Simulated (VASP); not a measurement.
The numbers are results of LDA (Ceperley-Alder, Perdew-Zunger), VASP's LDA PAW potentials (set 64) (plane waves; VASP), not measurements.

A VASP calculation is set up with these files.

File KPOINTS:
```
kpoints
0
G
  2 2 2
0 0 0
```

File POSCAR:
```
RbCdF3
1
    8.6795946462     0.0000000000     0.0000000000
    0.0000000000     8.6795946462     0.0000000000
    0.0000000000     0.0000000000     8.6795946462
Rb Cd F
8 8 24
Direct
  0.0000000000   0.0000000000   0.0000000000
  0.0000000000   0.0000000000   0.5000000000
  0.0000000000   0.5000000000   0.0000000000
  0.0000000000   0.5000000000   0.5000000000
  0.5000000000   0.0000000000   0.0000000000
  0.5000000000   0.0000000000   0.5000000000
  0.5000000000   0.5000000000   0.0000000000
  0.5000000000   0.5000000000   0.5000000000
  0.2500000000   0.2500000000   0.2500000000
  0.2500000000   0.2500000000   0.7500000000
  0.2500000000   0.7500000000   0.2500000000
  0.2500000000   0.7500000000   0.7500000000
  0.7500000000   0.2500000000   0.2500000000
  0.7500000000   0.2500000000   0.7500000000
  0.7500000000   0.7500000000   0.2500000000
  0.7500000000   0.7500000000   0.7500000000
  0.0000000000   0.2500000000   0.2500000000
  0.0000000000   0.2500000000   0.7500000000
  0.0000000000   0.7500000000   0.2500000000
  0.0000000000   0.7500000000   0.7500000000
  0.5000000000   0.2500000000   0.2500000000
  0.5000000000   0.2500000000   0.7500000000
  0.5000000000   0.7500000000   0.2500000000
  0.5000000000   0.7500000000   0.7500000000
  0.2500000000   0.0000000000   0.2500000000
  0.2500000000   0.0000000000   0.7500000000
  0.2500000000   0.5000000000   0.2500000000
  0.2500000000   0.5000000000   0.7500000000
  0.7500000000   0.0000000000   0.2500000000
  0.7500000000   0.0000000000   0.7500000000
  0.7500000000   0.5000000000   0.2500000000
  0.7500000000   0.5000000000   0.7500000000
  0.2500000000   0.2500000000   0.0000000000
  0.2500000000   0.2500000000   0.5000000000
  0.2500000000   0.7500000000   0.0000000000
  0.2500000000   0.7500000000   0.5000000000
  0.7500000000   0.2500000000   0.0000000000
  0.7500000000   0.2500000000   0.5000000000
  0.7500000000   0.7500000000   0.0000000000
  0.7500000000   0.7500000000   0.5000000000
```

### INCAR
```
LPHON_DISPERSION = .True.
ISMEAR = 0
ALGO = Normal   # blocked Davidson
ENCUT = 520   # plane-wave cut-off (eV)
LMAXMIX = 4
IBRION = 6   # finite differences
NFREE = 2
LREAL = .False.   # projection in real space or not
LASPH = .True.
NSW = 1
PREC = Accurate
NELM = 100   # most electronic steps
LWAVE = .False.
POTIM = 0.015   # step
EDIFF = 1E-7
ISIF = 2
SYSTEM = RbCdF3
LCHARG = .False.
SIGMA = 0.05   # width (eV)
```

File QPOINTS:
```
k-points along high-symmetry lines
13
Line-mode
Cartesian
  0.000000   0.000000   0.000000 ! GAMMA
  0.000000   0.115213   0.000000 ! X

  0.000000   0.115213   0.000000 ! X
  0.115213   0.115213   0.000000 ! M

  0.115213   0.115213   0.000000 ! M
  0.000000   0.000000   0.000000 ! GAMMA

  0.000000   0.000000   0.000000 ! GAMMA
  0.115213   0.115213   0.115213 ! R

  0.115213   0.115213   0.115213 ! R
  0.000000   0.115213   0.000000 ! X

  0.115213   0.115213   0.115213 ! R
  0.115213   0.115213   0.000000 ! M
```

POTCAR, in this order: Rb_sv Cd F (LDA.64 set). Program: vasp_std.

The run wrote:

File OSZICAR:
```
...
DAV:  14    -0.174216515460E+03    0.36146E-06   -0.10591E-05  1872   0.715E-03    0.104E-02
DAV:  15    -0.174216515454E+03    0.65193E-08   -0.50680E-07  1400   0.178E-03
   1 F= -.17421652E+03 E0= -.17421652E+03  d E =-.139286E-15
 Found     4 degrees of freedom:
       N       E                     dE             d eps       ncg     rms          rms(c)
DAV:   1    -0.174215647545E+03    0.86792E-03   -0.37034E-01  2450   0.706E-01    0.724E-02
DAV:   2    -0.174216337282E+03   -0.68974E-03   -0.77121E-03  2632   0.105E-01    0.270E-02
DAV:   3    -0.174216362878E+03   -0.25596E-04   -0.38123E-04  3360   0.218E-02    0.124E-02
DAV:   4    -0.174216360539E+03    0.23393E-05   -0.79255E-06  2704   0.737E-03    0.659E-03
DAV:   5    -0.174216359951E+03    0.58737E-06   -0.19173E-06  2392   0.483E-03    0.299E-03
DAV:   6    -0.174216359876E+03    0.75564E-07   -0.65562E-07  2272   0.370E-03
   2 F= -.17421636E+03 E0= -.17421636E+03  d E =-.343395E-15
       N       E                     dE             d eps       ncg     rms          rms(c)
DAV:   1    -0.174213785604E+03    0.25743E-02   -0.11819E+00  2416   0.114E+00    0.134E-01
DAV:   2    -0.174216277239E+03   -0.24916E-02   -0.27627E-02  2623   0.192E-01    0.486E-02
DAV:   3    -0.174216369078E+03   -0.91839E-04   -0.12738E-03  3448   0.368E-02    0.223E-02
DAV:   4    -0.174216361722E+03    0.73563E-05   -0.25282E-05  2712   0.132E-02    0.120E-02
DAV:   5    -0.174216360152E+03    0.15695E-05   -0.64834E-06  2864   0.930E-03    0.536E-03
DAV:   6    -0.174216359977E+03    0.17550E-06   -0.20951E-06  3048   0.672E-03    0.263E-03
DAV:   7    -0.174216359861E+03    0.11554E-06   -0.11614E-06  2560   0.349E-03    0.143E-03
DAV:   8    -0.174216359860E+03    0.99317E-09   -0.13126E-07  1672   0.108E-03
   3 F= -.17421636E+03 E0= -.17421636E+03  d E =-.509307E-15
       N       E                     dE             d eps       ncg     rms          rms(c)
DAV:   1    -0.174213450771E+03    0.29091E-02   -0.26528E+00  2412   0.266E+00    0.170E-01
DAV:   2    -0.174215040514E+03   -0.15897E-02   -0.19934E-02  2647   0.261E-01    0.611E-02
DAV:   3    -0.174215004175E+03    0.36339E-04   -0.46728E-04  2968   0.414E-02    0.362E-02
DAV:   4    -0.174214960650E+03    0.43525E-04   -0.72842E-05  2768   0.292E-02    0.862E-03
DAV:   5    -0.174214959296E+03    0.13540E-05   -0.21843E-05  2952   0.146E-02    0.495E-03
DAV:   6    -0.174214958758E+03    0.53771E-06   -0.38883E-06  2728   0.612E-03    0.320E-03
DAV:   7    -0.174214958309E+03    0.44951E-06   -0.85308E-07  2720   0.348E-03    0.141E-03
DAV:   8    -0.174214958222E+03    0.87231E-07   -0.25317E-07  1912   0.195E-03
   4 F= -.17421496E+03 E0= -.17421496E+03  d E =-.524181E-15
       N       E                     dE             d eps       ncg     rms          rms(c)
DAV:   1    -0.174213368724E+03    0.15896E-02   -0.74798E+00  2446   0.412E+00    0.314E-01
DAV:   2    -0.174215363801E+03   -0.19951E-02   -0.33395E-02  2718   0.344E-01    0.112E-01
DAV:   3    -0.174215104854E+03    0.25895E-03   -0.61322E-04  2768   0.753E-02    0.627E-02
DAV:   4    -0.174214969141E+03    0.13571E-03   -0.18574E-04  2735   0.476E-02    0.144E-02
DAV:   5    -0.174214961504E+03    0.76365E-05   -0.60159E-05  2904   0.237E-02    0.866E-03
DAV:   6    -0.174214959616E+03    0.18882E-05   -0.11894E-05  2712   0.893E-03    0.535E-03
DAV:   7    -0.174214958425E+03    0.11908E-05   -0.28207E-06  2927   0.566E-03    0.196E-03
DAV:   8    -0.174214958240E+03    0.18482E-06   -0.66197E-07  2768   0.324E-03    0.119E-03
DAV:   9    -0.174214958229E+03    0.11503E-07   -0.26661E-07  2328   0.144E-03
   5 F= -.17421496E+03 E0= -.17421496E+03  d E =-.622945E-15
       N       E                     dE             d eps       ncg     rms          rms(c)
DAV:   1    -0.174211557590E+03    0.34006E-02   -0.39342E+00  2428   0.375E+00    0.310E-01
DAV:   2    -0.174215261807E+03   -0.37042E-02   -0.41553E-02  2638   0.344E-01    0.174E-01
DAV:   3    -0.174215043703E+03    0.21810E-03   -0.43444E-04  2896   0.833E-02    0.909E-02
DAV:   4    -0.174214958732E+03    0.84972E-04   -0.22112E-04  2728   0.604E-02    0.164E-02
DAV:   5    -0.174214962080E+03   -0.33486E-05   -0.93984E-05  2752   0.285E-02    0.187E-02
DAV:   6    -0.174214961114E+03    0.96568E-06   -0.30945E-06  3168   0.721E-03    0.120E-02
DAV:   7    -0.174214959381E+03    0.17333E-05   -0.28428E-06  2688   0.815E-03    0.383E-03
DAV:   8    -0.174214959141E+03    0.24031E-06   -0.10424E-06  2680   0.464E-03    0.264E-03
DAV:   9    -0.174214959125E+03    0.16269E-07   -0.97904E-07  2664   0.364E-03
   6 F= -.17421496E+03 E0= -.17421496E+03  d E =-.770926E-15
       N       E                     dE             d eps       ncg     rms          rms(c)
DAV:   1    -0.174205873693E+03    0.90854E-02   -0.53900E+00  2412   0.442E+00    0.582E-01
DAV:   2    -0.174215554011E+03   -0.96803E-02   -0.10245E-01  2598   0.553E-01    0.324E-01
DAV:   3    -0.174215054652E+03    0.49936E-03   -0.10540E-03  2952   0.145E-01    0.144E-01
DAV:   4    -0.174214954085E+03    0.10057E-03   -0.55957E-04  2784   0.927E-02    0.279E-02
DAV:   5    -0.174214963470E+03   -0.93847E-05   -0.21422E-04  2696   0.452E-02    0.296E-02
DAV:   6    -0.174214962027E+03    0.14426E-05   -0.95146E-06  2936   0.136E-02    0.160E-02
DAV:   7    -0.174214959711E+03    0.23162E-05   -0.66545E-06  2760   0.113E-02    0.631E-03
DAV:   8    -0.174214959262E+03    0.44934E-06   -0.17775E-06  2648   0.587E-03    0.375E-03
DAV:   9    -0.174214959141E+03    0.12026E-06   -0.16896E-06  2576   0.478E-03    0.150E-03
DAV:  10    -0.174214959105E+03    0.36292E-07   -0.17778E-07  2016   0.228E-03
   7 F= -.17421496E+03 E0= -.17421496E+03  d E =-.982261E-15
       N       E                     dE             d eps       ncg     rms          rms(c)
DAV:   1    -0.174211404679E+03    0.35545E-02   -0.33247E+00  3240   0.365E+00    0.286E-01
DAV:   2    -0.174216700051E+03   -0.52954E-02   -0.55302E-02  3454   0.454E-01    0.166E-01
DAV:   3    -0.174216528495E+03    0.17156E-03   -0.42518E-04  3888   0.651E-02    0.856E-02
DAV:   4    -0.174216442442E+03    0.86053E-04   -0.21317E-04  3776   0.638E-02    0.111E-02
DAV:   5    -0.174216441244E+03    0.11983E-05   -0.79285E-05  3656   0.248E-02    0.812E-03
DAV:   6    -0.174216436628E+03    0.46159E-05   -0.41091E-06  3912   0.108E-02    0.428E-03
DAV:   7    -0.174216432652E+03    0.39761E-05   -0.26176E-06  4120   0.128E-02    0.153E-03
DAV:   8    -0.174216430018E+03    0.26340E-05   -0.30736E-06  4240   0.150E-02    0.212E-03
DAV:   9    -0.174216429278E+03    0.73964E-06   -0.30878E-06  4008   0.978E-03    0.137E-03
DAV:  10    -0.174216429144E+03    0.13443E-06   -0.12624E-06  3592   0.487E-03    0.585E-04
DAV:  11    -0.174216429083E+03    0.61020E-07   -0.24689E-07  3000   0.264E-03
   8 F= -.17421643E+03 E0= -.17421643E+03  d E =-.484229E-15
       N       E                     dE             d eps       ncg     rms          rms(c)
DAV:   1    -0.174209594165E+03    0.68350E-02   -0.50758E+00  3264   0.458E+00    0.211E-01
DAV:   2    -0.174216866393E+03   -0.72722E-02   -0.77122E-02  3469   0.480E-01    0.116E-01
DAV:   3    -0.174216626904E+03    0.23949E-03   -0.55981E-04  3856   0.539E-02    0.759E-02
DAV:   4    -0.174216422275E+03    0.20463E-03   -0.55117E-04  3744   0.692E-02    0.161E-02
DAV:   5    -0.174216432252E+03   -0.99768E-05   -0.14862E-04  3632   0.255E-02    0.131E-02
DAV:   6    -0.174216430384E+03    0.18682E-05   -0.12279E-05  3640   0.940E-03    0.701E-03
DAV:   7    -0.174216429680E+03    0.70376E-06   -0.18484E-06  4064   0.528E-03    0.445E-03
DAV:   8    -0.174216429088E+03    0.59147E-06   -0.13391E-06  3472   0.430E-03    0.157E-03
DAV:   9    -0.174216429073E+03    0.15763E-07   -0.36718E-07  3216   0.188E-03
   9 F= -.17421643E+03 E0= -.17421643E+03  d E =-.530719E-15
```

### OUTCAR
```
------------------------ aborting loop because EDIFF is reached ----------------------------------------
  FORCE on cell =-STRESS in cart. coord.  units (eV):
  Direction    XX          YY          ZZ          XY          YZ          ZX
  --------------------------------------------------------------------------------------
  Total        0.6949655      0.6958935      0.6964028      0.0000000      0.0000000      0.0000000
  in kB        1.7028464      1.7051203      1.7063682      0.0000000      0.0000000      0.0000000
  external PRESSURE =       1.7047783 kB  Pullay stress =       0.0000000 kB
  volume of cell :      653.88
      direct lattice vectors                 reciprocal lattice vectors
     8.679594646  0.000000000  0.000000000     0.115212754  0.000000000  0.000000000
     0.000000000  8.679594646  0.000000000     0.000000000  0.115212754  0.000000000
     0.000000000  0.000000000  8.679594646     0.000000000  0.000000000  0.115212754
 POSITION                                       TOTAL-FORCE (eV/Angst)
 -----------------------------------------------------------------------------------
      0.00000      0.00000      0.00000         0.000000      0.000374      0.002323
      0.00000      0.00000      4.33980         0.000000      0.000374     -0.002323
      0.00000      4.33980      0.00000         0.000000      0.000492     -0.002396
      0.00000      4.33980      4.33980         0.000000      0.000492      0.002396
      4.33980      0.00000      0.00000         0.000000     -0.000024      0.000467
      4.33980      0.00000      4.33980         0.000000     -0.000024     -0.000467
      4.33980      4.33980      0.00000         0.000000     -0.000007     -0.000471
      4.33980      4.33980      4.33980         0.000000     -0.000007      0.000471
      2.16990      2.16990      2.16990        -0.000359     -0.003360      0.000000
      2.16990      2.16990      6.50970         0.000001     -0.001399      0.000000
      2.16990      6.50970      2.16990        -0.000008      0.005140      0.000000
      2.16990      6.50970      6.50970        -0.000004      0.001453      0.000000
      6.50970      2.16990      2.16990         0.000359     -0.003360      0.000000
      6.50970      2.16990      6.50970        -0.000001     -0.001399      0.000000
      6.50970      6.50970      2.16990         0.000008      0.005140      0.000000
      6.50970      6.50970      6.50970         0.000004      0.001453      0.000000
      0.00000      2.15490      2.16990         0.000000      0.011478      0.000000
      0.00000      2.16990      6.50970         0.000000      0.001351      0.000000
      0.00000      6.50970      2.16990         0.000000     -0.003020      0.000000
      0.00000      6.50970      6.50970         0.000000     -0.001903      0.000000
      4.33980      2.16990      2.16990         0.000000      0.000964      0.000000
      4.33980      2.16990      6.50970         0.000000      0.000327      0.000000
      4.33980      6.50970      2.16990         0.000000     -0.001235      0.000000
      4.33980      6.50970      6.50970         0.000000     -0.000361      0.000000
      2.16990      0.00000      2.16990         0.004618     -0.004149      0.000000
      2.16990      0.00000      6.50970         0.000590      0.000047      0.000000
      2.16990      4.33980      2.16990        -0.004522     -0.004184      0.000000
      2.16990      4.33980      6.50970        -0.000585      0.000030      0.000000
      6.50970      0.00000      2.16990        -0.004618     -0.004149      0.000000
      6.50970      0.00000      6.50970        -0.000590      0.000047      0.000000
      6.50970      4.33980      2.16990         0.004522     -0.004184      0.000000
      6.50970      4.33980      6.50970         0.000585      0.000030      0.000000
      2.16990      2.16990      0.00000        -0.000001      0.002148      0.000041
      2.16990      2.16990      4.33980        -0.000001      0.002148     -0.000041
      2.16990      6.50970      0.00000         0.000003     -0.001255      0.000001
      2.16990      6.50970      4.33980         0.000003     -0.001255     -0.000001
      6.50970      2.16990      0.00000         0.000001      0.002148      0.000041
      6.50970      2.16990      4.33980         0.000001      0.002148     -0.000041
      6.50970      6.50970      0.00000        -0.000003     -0.001255      0.000001
      6.50970      6.50970      4.33980        -0.000003     -0.001255     -0.000001
 -----------------------------------------------------------------------------------
    total drift:                               -0.000011      0.000400      0.000002
  FREE ENERGIE OF THE ION-ELECTRON SYSTEM (eV)
  ---------------------------------------------------
  free  energy   TOTEN  =      -174.2164290726 eV

  energy  without entropy=     -174.2164290726  energy(sigma->0) =     -174.21642907
```
(Selected blocks of OUTCAR.)

The cell is a supercell, built from a database entry that may be metastable or hypothetical.
